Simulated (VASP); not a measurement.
Given:

```
CELL_PARAMETERS angstrom
      0.00000     2.28979     2.28979
      2.28979     0.00000     2.28979
      2.28979     2.28979     0.00000
ATOMIC_POSITIONS crystal
  Zr 0.00000 0.00000 0.00000
  N  0.50000 0.50000 0.50000
```

All values below come from optB86b-vdW, VASP's PBE PAW potentials (set 64) (plane waves; VASP). Numerical set-up: 520 eV cut-off, 14×14×14 Γ-centred mesh, first-order Methfessel-Paxton smearing of 0.10 eV, potentials Zr_sv N.

Give the energy at these volumes per atom, relative to the lowest: 11.28, 11.64, 12.00, 12.35, 12.71 Å³.

40.2, 9.8, 0.0, 7.8, 30.6 meV/atom. A third-order Birch-Murnaghan fit gives B0 = 259 GPa and B0′ = 4.3.

The compound is ZrN in the rock salt structure. The cell was not relaxed at this level.
